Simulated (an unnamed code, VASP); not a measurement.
# SiTe2: VASP beside the unnamed code, part 2 of 2

Aim: how closely do two programs agree when they are given the same cell, functional and k mesh? The cell is taken from a series of runs on this material, whose earlier steps may have relaxed, scaled, displaced or heated it; both programs get it as it stands.

VASP 6.6.1 and the unnamed code.

So far: Set-up; VASP: zone-centre phonons, PBE.

## 3. The unnamed code: zone-centre phonons, PBE

Level of this step: the unnamed code beside VASP: Kohn-Sham DFT, plane waves, PBE (unnamed code).

The unnamed code runs on its PAW soft_1 files.

The same cell, functional, mesh and smearing now go to the unnamed code, which takes its cutoff from its data sets.

File input.yaml:

```yaml
crystal:
  lattice:
    - [3.6138216524, 0.0, 0.0]
    - [-1.8069108262, 3.0986746096, 0.0]
    - [0.0, 0.0, 31.0]
  atoms:
    - { symbol: Si, position: [0.3319411298, 0.6638822596, 0.3225806452] }
    - { symbol: Te, position: [0.6673627684, 0.3347255369, 0.3837934798] }
    - { symbol: Te, position: [0.6673627684, 0.3347255369, 0.2613678106] }
  periodic: [true, true, false]
kpoints:
  mp_grid: { grid: [15, 15, 1] }
hamiltonian:
  xc: pbe
  pseudopotentials: { kind: paw, paw: { folder: soft_1 } }
scf:
  occupations: { method: methfessel_paxton, width: 0.2 }
output:
  eigenvalues: true
phonons:
  method: dfpt
```

Started as:

```console
> dft run input.yaml --threads 4 --pin off --max-ram 16384MiB --backend cpu --events-out ev --progress --plain --runs-dir out
```

Numbers of over 12 decimals in the logs are rounded to 6 here.

Output:

```text
Warning: crystal.symmetry: narrowed to the stabiliser of the run's FFT grids — unitary ops 4 → 2. A phonons.method: dfpt run fills in the rows of the dynamical matrix that it does not solve by its symmetry operations, which is exact only for operations that map its FFT grids onto themselves: filled in by any other, the frequencies could depend on the order in which like atoms are typed, or, by more than the grids' own error, on where the crystal sits among the grids' points. Excluded: 2 operations. The run can therefore solve more perturbations, solve them on more k-points, or both, and cost more. [rest of the remark cut]
Engine: dft, aarch64-unknown-linux-gnu
Pseudopotentials: kind: paw
Pseudopotential: Si, paw, valence charge 4, recommended cutoff 420 eV (normal), soft_1/Si.paw
Pseudopotential: Te, paw, valence charge 16, recommended cutoff 420 eV (normal), soft_1/Te.paw
Functional definition: PBE
  parameter kappa = 0.804
  parameter beta = 0.066725
  exchange = pbe_x(kappa = kappa, mu = beta*pi^2/3)
  correlation = pbe_c(beta = beta)
Crystal: 3 atoms, lattice volume = 347.140 Å³
Basis set: ecut = 420 eV, 6663 PW (Γ), exchange–correlation on 60×60×432 points (8 copies of the dense FFT grid, shifted against one another)
Bands: 22, of which v1, the nominal top of the filled ones, is band 18 counted from 1 (17 counted from 0)
Symmetry: 4 space group operations
k-points: 64 of 225 (irreducible under 2 space group operations, time reversal used)
Non-local potential: Si, projectors of the file, l = 0: 2, l = 1: 2, l = 2: 1
Non-local potential: Te, projectors of the file, l = 0: 2, l = 1: 2, l = 2: 2, l = 3: 1
PAW form: soft (Blöchl's): semilocal exchange-correlation on the pseudo side does not see the compensation charge
PAW one-centre angular grid: Si, 110 points (default); XC on 64 Gauss nodes
PAW one-centre angular grid: Te, 590 points (default); XC on 64 Gauss nodes
Initial density: superposition of atomic densities (neutral atoms: chi_scale 0, normalization atom)
Initial wavefunctions: pseudopotential atomic-orbital guess
Functional: x = pbe(κ = 0.804, μ = 0.219515), c = pbe(β = 0.066725)
iter 1 solved again at ethr=1.56e-3 eV; its pass at ethr=3.10e-3 eV (dr2=5.60e-1 eV) is discarded
SCF iter   1: F=—  HF=-14595.125812 eV  |F-HF|=—  |Δ(HF+E_count)|=         —  Δρ=8.41e-3  dr2=5.83e-1  ethr=1.56e-3  ⟨swp⟩=1.4  Hψ=12978  notcnv=0
preconditioner: auto → LDOS  [metal: Δε(μ)=0.035 eV  Ē_g=7.933 eV  σ=0.200 eV  W_gap=0.15  n_scr=18 (ndim 8)  ℏωp=8.0 eV  f_vac=0.732  D(μ)=1.47/eV (n_scr^D=8)  β→1.0]
SCF iter   2: F=—  HF=-14595.074523 eV  |F-HF|=—  |Δ(HF+E_count)|=   5.13e-2  S|Δr|=    0.00e0  Δρ=3.59e-3  dr2=2.61e-1  ethr=1.56e-3  ⟨swp⟩=4.3  Hψ=3474  notcnv=0  defer=4
SCF iter   3: F=—  HF=-14595.035336 eV  |F-HF|=—  |Δ(HF+E_count)|=   3.92e-2  S|Δr|=    0.00e0  Δρ=1.25e-3  dr2=1.44e-2  ethr=7.24e-4  ⟨swp⟩=3.5  Hψ=3296  notcnv=0  defer=7
SCF iter   4: F=—  HF=-14595.032834 eV  |F-HF|=—  |Δ(HF+E_count)|=   2.50e-3  S|Δr|=    0.00e0  Δρ=1.79e-4  dr2=1.34e-4  ethr=4.00e-5  ⟨swp⟩=3.7  Hψ=3030  notcnv=0  defer=7
SCF iter   5: F=—  HF=-14595.032917 eV  |F-HF|=—  |Δ(HF+E_count)|=   8.27e-5  S|Δr|=    0.00e0  Δρ=3.84e-5  dr2=3.66e-6  ethr=3.72e-7  ⟨swp⟩=3.8  Hψ=3159  notcnv=0  defer=7
SCF iter   6: F=—  HF=-14595.032967 eV  |F-HF|=—  |Δ(HF+E_count)|=   4.98e-5  S|Δr|=    0.00e0  Δρ=6.25e-6  dr2=1.60e-7  ethr=1.02e-8  ⟨swp⟩=3.8  Hψ=3451  notcnv=0  defer=7
SCF iter   7: F=—  HF=-14595.032967 eV  |F-HF|=—  |Δ(HF+E_count)|=   1.75e-7  S|Δr|=    0.00e0  Δρ=1.28e-6  dr2=4.60e-9  ethr=4.45e-10  ⟨swp⟩=3.0  Hψ=2962  notcnv=0  defer=7
SCF iter   8: F=—  HF=-14595.032967 eV  |F-HF|=—  |Δ(HF+E_count)|=   1.79e-8  S|Δr|=    0.00e0  Δρ=2.81e-7  dr2=1.94e-10  ethr=1.28e-11  ⟨swp⟩=3.3  Hψ=3233  notcnv=0  defer=7
SCF iter   9: F=-14595.032967 eV  HF=-14595.032967 eV  |F-HF|=7.17e-10  |Δ(HF+E_count)|=   1.59e-9  S|Δr|=    0.00e0  Δρ=5.47e-8  dr2=8.16e-12  ethr=1.00e-12  ⟨swp⟩=17.5  Hψ=12589  notcnv=0
SCF 1 converged in 9 iterations: F = -14595.032967 eV  dr2 = 8.16e-12
  greatest PAW one-centre occupation: 0.998 electrons in one spin orbital (limit 2), on the Te atom at site 1 (counted from 0), in its partial waves of l = 2
DFPT response loops at Γ: preconditioner auto → none (partly filled bands, converged f_vac=0.736); β = 0.50; Broyden in place of MSR1
SCF converged after 9 iterations
Stability not checked: this state was not tested for a lower state beside it, because cold or Methfessel-Paxton smearing, or corrected tetrahedra, fill the levels in a way that the test cannot read (fill_not_monotonic; see scf.lower_state_search)
Free energy (F): -14595.032967 eV
Harris-Foulkes:  -14595.032967 eV  (|F-HF|=7.17e-10)
Internal energy: -14595.033168 eV  (E = F + TS)
E sigma→0 (E₀):  -14595.033017 eV
Entropy (-TS):   0.000201 eV (0.067 meV/atom)
Fermi energy:    -4.896046 eV
Step filling:    the computed levels leave a gap of 0.0098 eV = 0.0 smearing widths at the electron count; against every level under it full and every level over it empty, smearing changes F+E_penalty+E_count by -0.491 meV and its σ→0 estimate by -0.541 meV
--- Per-component energies (eV) ---
  E_band       = -991.961824
  E_kinetic    = 382.519654
  E_local      = -62029.783314  (includes V_loc(G=0)·N_el)
  E_nonlocal   = 152.363175
  E_hartree    = 30771.195037
  E_xc         = -300.760037
  E_vxc        = -250.602823  (∫ρ·V_xc dr)
  E_paw        = -9850.971939  (= ΣΔE_a)
  E_vpaw       = -788.848852  (= ΣTr[D̂ρ^β])
  E_aug_tail   = 0.000217  (compensation charges beyond the density's cutoff)
  E_ewald      = 26280.404040
  E_smearing   = 0.000201  (= −TS)
  E_closure    = -0.000000  (closes the sum)
  Σ components = -14595.032967   (vs F -14595.032967, Δ=0.00e0)
--- Band table (eV; the first three rows and the last of 64) ---
  k-point 0: bands = [... 14 lower, -4.4717, -4.3491, -3.6755, -3.2897, -3.1977, -1.4045 (-1.4045°), -1.3652, -0.8612]
  k-point 1: bands = [... 14 lower, -5.0964, -4.6368, -3.7123, -3.4014, -3.3431, -1.5707 (-1.5707°), -1.2542, -0.7187]
  k-point 2: bands = [... 14 lower, -6.2867, -5.0234, -4.7941, -3.6896, -3.2201, -1.9619, -0.9526, -0.4873]
  k-point 63: bands = [... 14 lower, -8.8102, -8.2937, -6.6765, -5.8135, -4.7572, -2.6651, -0.7953, -0.6149]
  ° read free of the cell's end (the report's vacuum.weakly_bound_levels)
--- Phonons (Γ-DFPT): 9 representative perturbations + reference, on 64 of 225 k-points (Σ response iterations 33) ---
  ASR residual: 3.604e-5 → 0.000e0 eV/Å²; symmetrization residual: 8.379e-6 eV/Å²
  The last average, over the group as it would stand without the narrowing to the FFT grids, took up to 1.776e-6 eV/Å² of the zone centre's force constants
  ASR residual per site (eV/Å²): 3.60e-5 1.10e-5 1.54e-5
  Γ frequencies (cm⁻¹): 0.00 0.00 0.00 49.22 50.11 114.58 146.43 147.99 151.88
  non-analytic LO–TO correction: not included (Born effective charges unavailable; polar crystals: no LO–TO splitting at Γ)
```

The job ended after 1.8 min (4 threads of Arm Neoverse V2, shared host; peak memory 1.9 GiB).

The column dr2 measures how far the density is from self-consistency, as an energy; F and HF (Harris–Foulkes) agree once it is small.

## 4. Differences

Known differences besides the potentials themselves: the unnamed code cuts the interaction across the vacuum, VASP repeats the sheet without a dipole correction; the data sets hold 36 valence electrons in the unnamed code (on its PAW soft_1 files) and 16 in VASP; the cutoff is 420 eV in the unnamed code and 500 eV in VASP. Total energies have different zeros and are not compared.

Compared:

| quantity | unnamed code | VASP | difference |
| --- | --- | --- | --- |
| optical mode 1 (cm⁻¹) | 49.2 | 50.8 | -1.6 |
| optical mode 2 (cm⁻¹) | 50.1 | 50.9 | -1.62 % |
| optical mode 3 (cm⁻¹) | 114.6 | 115.2 | -0.58 % |
| optical mode 4 (cm⁻¹) | 146.4 | 149.4 | -1.99 % |
| optical mode 5 (cm⁻¹) | 148.0 | 149.9 | -1.27 % |
| optical mode 6 (cm⁻¹) | 151.9 | 153.3 | -0.94 % |

Modes are paired by rising frequency, not by their patterns, so a pair may set unlike modes beside each other; they are those without the splitting of longitudinal modes. Where the cell holds vacuum, a pressure given here is an average over it and none of the material.

## 5. Outcome

| Property | Result |
| --- | --- |
| r.m.s. difference of the optical zone-centre modes, each program's sorted by frequency (zone-centre phonons, PBE) | 1.7 cm⁻¹ |
| difference in optical mode 4 (zone-centre phonons, PBE) | -2.0 % |

The r.m.s. difference of the optical zone-centre modes, each program's sorted by frequency is 1.7 cm⁻¹ (zone-centre phonons, PBE). The data sets hold unlike numbers of valence electrons (36 in the unnamed code and 16 in VASP), so part of the differences may come from the potentials. Among the rows given in per cent, the largest difference of the zone-centre phonons, PBE pair is in optical mode 4, -2.0 %. How closely two codes agree says nothing of how well the functional describes the real material.

[Lines on the potential files, build, host, timing and source positions are cut from VASP's logs without a mark.]

[Logs are printed without paths, hosts, clocks, repeated set-up lines and the standing remarks that a program may print on its own settings, such as how far it seeks lower states.]

[Hosts, paths, dates, database ids (printed as entryN), source tags and the programs' standing remarks are cut or masked in the printed files.]

[VASP runs that did not converge can be left out without a line of their own.]
